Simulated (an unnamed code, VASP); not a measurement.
**La2AlF: VASP beside the unnamed code**

```
La Al F
1.0
     4.07590    0.00000    0.00000
     0.00000    4.07590    0.00000
     0.00000    0.00000    5.56203
La Al F
2 1 1
Direct
  0.00000 0.00000 0.50000
  0.50000 0.50000 0.00000
  0.00000 0.00000 0.00000
  0.50000 0.50000 0.50000
```

Change from the starting cell: species swapped into the LiSmSe2 type (P4/mmm, No. 123).

Alike in both runs: task relaxation of cell and atoms; functional PBE; k mesh 4 × 4 × 4; occupations gaussian, width 0.1 eV; no spin polarisation.

|  | VASP | unnamed code |
| --- | --- | --- |
| version | VASP 6.6.1 | unnamed code |
| potentials or method | VASP PAW PBE potentials, release 64 (La, Al, F) | scalar-relativistic, plane waves, PAW |
| plane-wave cutoff (eV) | 600 | 420 |
| valence electrons in the cell | 32 | 32 |

The unnamed code gave:

- gap on the k mesh at the Fermi level, each at its own relaxed structure (eV): none
- relaxed volume (Å³/atom): 27.10
- relaxed cell length with the largest relative difference (Å): 5.959
- energy change over the relaxation (meV/atom): -109

Q: What did VASP give for the same quantities?

A: gap on the k mesh at the Fermi level, each at its own relaxed structure (eV): none; relaxed volume (Å³/atom): 27.10; relaxed cell length with the largest relative difference (Å): 5.968; energy change over the relaxation (meV/atom): -107.

A gap of «none» marks a metal or a gap that the smearing closes.

Caveats: the k mesh is coarse (spacing up to 0.39 Å⁻¹), so the values aren't converged; the volume moved by over 15 % (VASP). Spin-orbit coupling is left out, which matters for the levels of La.

Time and hardware:

- unnamed code: 23 s of wall time on 1 thread of an Intel Xeon at 2.7 GHz, started by `dft run input.yaml --threads 1 --pin off --max-ram 2560MiB --backend cpu --events-out ev --progress --plain --runs-dir out`.

Each run was timed once on a shared host, so it is rough. The unnamed code's time covers its whole relaxation, of 7 steps. The unnamed code was a development build. These times show the scale of the cost.
